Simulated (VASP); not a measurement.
# AlPd (R-3m) in VASP: a series of runs, part 3 of 3

VASP 6.6.1.

### Step 4. Relaxation of cell and atoms, r2SCAN

Contents of POSCAR:

```
AlPd
1.0
    1.3703445076      0.7911687703      4.3648010241
   -1.3703445076      0.7911687703      4.3648010241
    0.0000000000     -1.5823375406      4.3648010241
Al Pd
1 1
Direct
    0.0000000000      0.0000000000      0.0000000000
    0.5000000000      0.5000000000      0.5000000000
```

Contents of INCAR.step1:

```
SYSTEM = AlPd
PREC = Accurate
ENCUT = 600
ISMEAR = 0
SIGMA = 0.1
LREAL = .FALSE.
LASPH = .TRUE.
NELM = 60
GGA = PE
ALGO = Normal
EDIFF = 1E-4
LWAVE = .TRUE.
LCHARG = .FALSE.
```

Contents of INCAR.step2:

```
SYSTEM = AlPd
PREC = Accurate
ENCUT = 600
EDIFF = 1E-6
ISMEAR = 0
SIGMA = 0.1
LREAL = .FALSE.
LASPH = .TRUE.
NELM = 60
ALGO = Normal
ISIF = 3
LWAVE = .FALSE.
LCHARG = .FALSE.
METAGGA = R2SCAN
LMIXTAU = .TRUE.
IBRION = 2
NSW = 90
EDIFFG = -0.04
ISTART = 1
```

Contents of KPOINTS:

```
Automatic mesh
0
G
  6 6 6
  0 0 0
```

Potentials or basis: VASP PAW PBE potentials, release 64 (Al, Pd).

On the command line:

```sh
$ cat potpaw_PBE.64/Al/POTCAR potpaw_PBE.64/Pd/POTCAR > POTCAR
$ cp INCAR.step1 INCAR
$ mpirun -np 1 vasp_std > vasp.out
$ cp INCAR.step2 INCAR
$ mpirun -np 1 vasp_std > vasp.out
```

OUTCAR:

```text
SYSTEM = AlPd
   PREC = Accurate
   ENCUT = 600
   EDIFF = 1E-6
   ISMEAR = 0
   LREAL = .FALSE.
   LASPH = .TRUE.
   NELM = 60
   ISIF = 3
   METAGGA = R2SCAN
   IBRION = 2
   NSW = 90
   EDIFFG = -0.04
   ISTART = 1

 ion  position               nearest neighbor table
   1  0.000  0.000  0.000-   2 2.70   2 2.70   2 2.70   2 2.70   2 2.70   2 2.70
   2  0.500  0.500  0.500-   1 2.70   1 2.70   1 2.70   1 2.70   1 2.70   1 2.70

  LATTYP: Found a trigonal (rhomboedric) cell.
 ALAT       =     4.6427664245
 COS(alpha) =     0.8257648184

  Lattice vectors:

 A1 = (   1.3703445076,   0.7911687703,   4.3648010241)
 A2 = (  -1.3703445076,   0.7911687703,   4.3648010241)
 A3 = (   0.0000000000,  -1.5823375406,   4.3648010241)

Analysis of symmetry for initial positions (statically):
=====================================================================
 Subroutine PRICEL returns:
 Original cell was already a primitive cell.

 Routine SETGRP: Setting up the symmetry group for a
 trigonal (rhombohedral) supercell.

 Subroutine GETGRP returns: Found 12 space group operations
 (whereof 12 operations were pure point group operations)
 out of a pool of 12 trial point group operations.

The static configuration has the point symmetry D_3d.

Analysis of symmetry for dynamics (positions and initial velocities):
[... 169 lines left out ...]
  -------------------------------------------------------------------------------------
  Total        2.2119571      2.2119571     -2.0796681      0.0000000      0.0000000     -0.0000000
  in kB      124.8166982    124.8166982   -117.3518712      0.0000000      0.0000000     -0.0000000
  external PRESSURE =      44.0938418 kB  Pullay stress =       0.0000000 kB
[... 59 lines left out ...]
--------------------------------------- Ionic step        3  -------------------------------------------

 number of electron      13.0000000 magnetization

 E-fermi :   9.6837     XC(G=0): -12.7672

 val. band max:        9.6747736187   @ k =  -0.3333   0.3333   0.1667
 cond. band min:       9.7408112896   @ k =   0.3333   0.1667   0.0000
 fundamental gap:      0.0660376709
 Fermi energy:         9.6836844482

 k-point     1 :       0.0000    0.0000    0.0000
  band No.  band energies     occupation
      1      -1.1397      2.00000
      2       4.2285      2.00000
      3       6.1602      2.00000
      4       6.1602      2.00000
      5       7.0785      2.00000
      6       7.0785      2.00000
      7       7.8474      2.00000
      8      12.9007      0.00000
      9      22.5399      0.00000
     10      22.5399      0.00000
[... 370 lines left out ...]
--------------------------------------- Ionic step        5  -------------------------------------------

 number of electron      13.0000000 magnetization

 Free energy of the ion-electron system (eV)
  ---------------------------------------------------
  ext. energy  EPLUGINS =         0.00000000
  ---------------------------------------------------
  free energy    TOTEN  =       -31.12352794 eV

  energy without entropy =      -31.11957101  energy(sigma->0) =      -31.12154948

 E-fermi :  10.0339     XC(G=0): -12.9003

 val. band max:        9.9916783173   @ k =  -0.3333   0.3333   0.1667
 cond. band min:      10.1491283467   @ k =   0.3333   0.1667   0.0000
 fundamental gap:      0.1574500294
 Fermi energy:        10.0338730049

 k-point     1 :       0.0000    0.0000    0.0000
  band No.  band energies     occupation
      1      -0.9705      2.00000
      2       4.4150      2.00000
      3       6.3736      2.00000
      4       6.3736      2.00000
      5       7.2896      2.00000
      6       7.2896      2.00000
      7       8.2834      2.00000
      8      13.5600      0.00000
      9      22.9095      0.00000
     10      22.9095      0.00000
[... 328 lines left out ...]
  FREE ENERGIE OF THE ION-ELECTRON SYSTEM (eV)
  ---------------------------------------------------
  free  energy   TOTEN  =       -31.1235279396 eV

  energy  without entropy=      -31.1195710114  energy(sigma->0) =      -31.12154948

 reached required accuracy - stopping structural energy minimisation
```

OUTCAR.step1:

```text
SYSTEM = AlPd
   PREC = Accurate
   ENCUT = 600
   ISMEAR = 0
   LREAL = .FALSE.
   LASPH = .TRUE.
[... 536 lines left out ...]
      0.00000      0.00000      0.00000        -0.000000      0.000000     -0.000000
      0.00000      0.00000      6.54720         0.000000     -0.000000      0.000000
 -----------------------------------------------------------------------------------
    total drift:                               -0.000000      0.000000      0.000000

  FREE ENERGIE OF THE ION-ELECTRON SYSTEM (eV)
  ---------------------------------------------------
  free  energy   TOTEN  =       -10.1803236086 eV

  energy  without entropy=      -10.1799686878  energy(sigma->0) =      -10.18014615
```

OSZICAR.step1:

```text
N       E                     dE             d eps       ncg     rms          rms(c)
DAV:   1     0.533577684736E+02    0.53358E+02   -0.63263E+03   648   0.123E+03
DAV:   2    -0.935889804989E+01   -0.62717E+02   -0.59018E+02   702   0.219E+02
DAV:   3    -0.106553497982E+02   -0.12965E+01   -0.12898E+01   726   0.329E+01
DAV:   4    -0.106639164940E+02   -0.85667E-02   -0.85653E-02   722   0.305E+00
DAV:   5    -0.106640230186E+02   -0.10652E-03   -0.10652E-03   716   0.358E-01    0.852E+00
DAV:   6    -0.103503937457E+02    0.31363E+00   -0.59817E+00   674   0.209E+01    0.420E+00
DAV:   7    -0.102022001859E+02    0.14819E+00   -0.88611E-01   658   0.868E+00    0.244E+00
DAV:   8    -0.101821909569E+02    0.20009E-01   -0.35975E-02   692   0.146E+00    0.375E-01
DAV:   9    -0.101804949715E+02    0.16960E-02   -0.68887E-03   688   0.734E-01    0.148E-01
DAV:  10    -0.101803202575E+02    0.17471E-03   -0.61515E-04   694   0.171E-01    0.423E-02
DAV:  11    -0.101803236086E+02   -0.33511E-05   -0.32982E-05   354   0.453E-02
   1 F= -.10180324E+02 E0= -.10180146E+02  d E =-.354921E-03
```

Wall time 7.6 min (1 thread of Intel Xeon Platinum 8175M at 2.50GHz (Skylake/Cascade Lake), shared host); peak memory 0.28 GiB.

What came out:

| Item | Value |
| --- | --- |
| Free energy | -31.1235 eV |
| Relaxed volume | 14.56 Å³/atom |
| Relaxed cell | a = 4.411 Å, b = 4.411 Å, c = 4.411 Å, α = 37.95°, β = 37.95°, γ = 37.95° |
| Space group after relaxing (to 0.05 Å) | R-3m (No. 166) |
| Energy gained by relaxing | 75.7 meV/atom |
| Ionic steps | 5 |
| Pressure after relaxing | 0.1 GPa |
| Band gap on the k mesh | none (metal or under the smearing width) |

Stress tensor (GPa, compression positive):
```
 0.23  0.00  0.00
 0.00  0.23  0.00
 0.00  0.00 -0.05
```

The path:
| step | energy change (eV) | largest force (eV/Å) | pressure (GPa) | volume (Å³) |
| --- | --- | --- | --- | --- |
| 1 | 0.0000 | 0.0000 | 4.41 | 28.39 |
| 2 | -0.1399 | 0.0000 | -4.10 | 29.92 |
| 3 | -0.1399 | 0.0000 | -3.76 | 29.83 |
| 4 | -0.1428 | 0.0000 | 3.84 | 28.54 |
| 5 | -0.1514 | 0.0000 | 0.13 | 29.13 |

Final structure:
```xyz
2
Lattice="1.4342 0.8280 4.0878 -1.4342 0.8280 4.0878 0.0000 -1.6561 4.0878" Properties=species:S:1:pos:R:3 pbc="T T T"
Al    0.0000    0.0000    0.0000
Pd    0.0000    0.0000    6.1317
```

Caveat: the k mesh is coarse (spacing up to 0.45 Å⁻¹), so the values aren't converged; the PAW data sets were made with another functional, which shifts forces and pressure a little.

### Step 5. Summary

```tsv
task	cell	cutoff (eV)	gap on the mesh (eV)	pressure (GPa)
single point	R-3m, 14.2 Å³/atom	520	none	4.4
single point	R-3m, 14.55 Å³/atom	520	none	0.2
relaxation of cell and atoms	relaxed	600	none	0.1
```

Alike in all rows: level r2SCAN; potentials or basis VASP PAW PBE potentials, release 64 (Al, Pd); no spin polarisation; k mesh 6 × 6 × 6; smearing gaussian 0.1 eV; the mesh is coarse, so values aren't converged.

Caveats: all runs use coarse meshes; the PAW data sets were made with another functional, which shifts forces and pressure a little.

Absolute energies hang on the potentials; compare differences alone.
